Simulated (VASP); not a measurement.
Output of a VASP run:

OSZICAR:
```
...
DAV:   4    -0.267954516278E+02    0.84588E-05   -0.83393E-05  1176   0.293E-02
  15 F= -.26795452E+02 E0= -.26795452E+02  d E =-.161936E-01
       N       E                     dE             d eps       ncg     rms          rms(c)
DAV:   1    -0.267931634228E+02    0.22967E-02   -0.12411E+01  1152   0.125E+01    0.606E-01
DAV:   2    -0.267993611992E+02   -0.61978E-02   -0.68219E-02  1360   0.104E+00    0.220E-01
DAV:   3    -0.267991755087E+02    0.18569E-03   -0.10468E-03  1336   0.139E-01    0.154E-01
DAV:   4    -0.267991417447E+02    0.33764E-04   -0.45028E-04  1336   0.693E-02    0.404E-02
DAV:   5    -0.267991491153E+02   -0.73706E-05   -0.57509E-05  1088   0.273E-02
  16 F= -.26799149E+02 E0= -.26799149E+02  d E =-.369749E-02
       N       E                     dE             d eps       ncg     rms          rms(c)
DAV:   1    -0.267967663165E+02    0.23754E-02   -0.62788E+00  1152   0.888E+00    0.436E-01
DAV:   2    -0.267998817866E+02   -0.31155E-02   -0.34505E-02  1360   0.738E-01    0.154E-01
DAV:   3    -0.267997915842E+02    0.90202E-04   -0.53661E-04  1344   0.994E-02    0.106E-01
DAV:   4    -0.267997782300E+02    0.13354E-04   -0.21222E-04  1344   0.482E-02    0.289E-02
DAV:   5    -0.267997826098E+02   -0.43798E-05   -0.26016E-05   992   0.188E-02
  17 F= -.26799783E+02 E0= -.26799783E+02  d E =-.433098E-02
       N       E                     dE             d eps       ncg     rms          rms(c)
DAV:   1    -0.267972892591E+02    0.24890E-02   -0.75577E+00  1152   0.979E+00    0.449E-01
DAV:   2    -0.268021210385E+02   -0.48318E-02   -0.52893E-02  1336   0.889E-01    0.218E-01
DAV:   3    -0.268019317538E+02    0.18928E-03   -0.82467E-04  1368   0.130E-01    0.160E-01
DAV:   4    -0.268018611724E+02    0.70581E-04   -0.45505E-04  1280   0.660E-02    0.642E-02
DAV:   5    -0.268018757850E+02   -0.14613E-04   -0.84110E-05  1144   0.275E-02    0.265E-02
DAV:   6    -0.268018753549E+02    0.43016E-06   -0.21629E-06   720   0.699E-03
  18 F= -.26801875E+02 E0= -.26801875E+02  d E =-.209275E-02
       N       E                     dE             d eps       ncg     rms          rms(c)
DAV:   1    -0.267993156337E+02    0.25602E-02   -0.51108E+00  1152   0.805E+00    0.364E-01
DAV:   2    -0.268026026967E+02   -0.32871E-02   -0.35843E-02  1344   0.731E-01    0.182E-01
DAV:   3    -0.268024737701E+02    0.12893E-03   -0.54984E-04  1368   0.105E-01    0.135E-01
DAV:   4    -0.268024231683E+02    0.50602E-04   -0.32210E-04  1280   0.555E-02    0.538E-02
DAV:   5    -0.268024334744E+02   -0.10306E-04   -0.60024E-05  1096   0.232E-02    0.221E-02
DAV:   6    -0.268024332900E+02    0.18441E-06   -0.15590E-06   688   0.606E-03
  19 F= -.26802433E+02 E0= -.26802433E+02  d E =-.265068E-02
       N       E                     dE             d eps       ncg     rms          rms(c)
DAV:   1    -0.268003870907E+02    0.20464E-02   -0.63936E+00  1152   0.900E+00    0.355E-01
DAV:   2    -0.268045555060E+02   -0.41684E-02   -0.46039E-02  1336   0.831E-01    0.208E-01
DAV:   3    -0.268043796822E+02    0.17582E-03   -0.76383E-04  1352   0.118E-01    0.164E-01
DAV:   4    -0.268042856707E+02    0.94012E-04   -0.37047E-04  1328   0.637E-02    0.768E-02
DAV:   5    -0.268042948849E+02   -0.92142E-05   -0.10285E-04  1256   0.341E-02    0.211E-02
DAV:   6    -0.268042957666E+02   -0.88174E-06   -0.71506E-06   752   0.110E-02
  20 F= -.26804296E+02 E0= -.26804296E+02  d E =-.186248E-02
```

**OUTCAR**
```
------------------------ aborting loop because EDIFF is reached ----------------------------------------
  FORCE on cell =-STRESS in cart. coord.  units (eV):
  Direction    XX          YY          ZZ          XY          YZ          ZX
  --------------------------------------------------------------------------------------
  Total        0.1177899     -1.1114361      0.1440802      0.0000000      0.0000000      0.0000000
  in kB        0.2635125     -2.4864383      0.3223276      0.0000000      0.0000000      0.0000000
  external PRESSURE =      -0.6335327 kB  Pullay stress =       0.0000000 kB
  volume of cell :      716.17
      direct lattice vectors                 reciprocal lattice vectors
     6.001518970  0.000000000  0.000000000     0.166624484  0.000000000  0.000000000
     0.000000000  4.243715099  0.000000000     0.000000000  0.235642586  0.000000000
     0.000000000  0.000000000 28.119654451     0.000000000  0.000000000  0.035562315
 POSITION                                       TOTAL-FORCE (eV/Angst)
 -----------------------------------------------------------------------------------
      5.69716      0.00000     18.80008         0.024579      0.000000      0.011030
      3.02025      2.12186     17.49509         0.001837      0.000000      0.018927
      0.04179      0.00000     14.90218        -0.010272      0.000000     -0.014144
      3.04255      2.12186     13.21747        -0.010272      0.000000      0.014144
      0.01949      0.00000     10.62457         0.001837      0.000000     -0.018927
      2.69640      2.12186      9.31957         0.024579      0.000000     -0.011030
      1.59283      0.00000     17.13325         0.008397      0.000000     -0.021310
      4.56356      2.12186     19.51649        -0.010185      0.000000      0.019679
      1.58860      0.00000     12.88560        -0.014356      0.000000      0.010573
      4.58936      2.12186     15.23406        -0.014356      0.000000     -0.010573
      1.56280      0.00000      8.60317        -0.010185      0.000000     -0.019679
      4.59359      2.12186     10.98641         0.008397      0.000000      0.021310
 -----------------------------------------------------------------------------------
    total drift:                               -0.001047      0.000000      0.000008
  FREE ENERGIE OF THE ION-ELECTRON SYSTEM (eV)
  ---------------------------------------------------
  free  energy   TOTEN  =       -26.8042957666 eV

  energy  without entropy=      -26.8042957666  energy(sigma->0) =      -26.80429577

 reached required accuracy - stopping structural energy minimisation
```
(Selected blocks of OUTCAR.)

**POSCAR**
```
HgS(110) slab
1
    6.0015189696    -0.0000000000    -0.0000000000
   -0.0000000000     4.2437150994     0.0000000000
    0.0000000000     0.0000000000    28.1196544509
Hg S
6 6
Direct
  0.0000000000   0.0000000000   0.6886450000
  0.5000000000   0.5000000000   0.6131870000
  0.0000000000   0.0000000000   0.5377290000
  0.5000000000   0.5000000000   0.4622710000
  0.0000000000   0.0000000000   0.3868130000
  0.5000000000   0.5000000000   0.3113550000
  0.2500000000   0.0000000000   0.6131870000
  0.7500000000   0.5000000000   0.6886450000
  0.2500000000   0.0000000000   0.4622710000
  0.7500000000   0.5000000000   0.5377290000
  0.2500000000   0.0000000000   0.3113550000
  0.7500000000   0.5000000000   0.3868130000
```

**Question.** Write an INCAR and KPOINTS that could have produced this output.

**Answer.** This is not unique; one that fits is the input of the run itself, PBE GGA, plane waves, VASP's PBE PAW potentials (set 64).

**KPOINTS**
```
K-points
0
gamma
4 5 1
0 0 0
```

### INCAR
```
! general
SYSTEM   =  HgS(110) slab
PREC     =  Normal
ENCUT    =  400
LREAL    =  .False.
LASPH    =  .True.

! electronic loop
EDIFF    =  1E-5
NELM     =  100
NELMIN   =  4
ALGO     =  Normal
LMAXMIX  =  6

! smearing
ISMEAR   =  0
SIGMA    =  0.05

! functional
GGA      =  PE

! ions
IBRION   =  2
NSW      =  50
ISIF     =  2
EDIFFG   =  -0.03

! output
LWAVE    =  .True.
LCHARG   =  .False.

! other
LDIPOL   =  .True.
IDIPOL   =  3
DIPOL    =  0.5 0.5 0.5
```

POTCAR, in this order: Hg S (PBE.64 set). Program: vasp_std.

The cell is a thin slab with vacuum, built from HgS (zinc blende, metacinnabar; cinnabar is the stable form): (110) face.
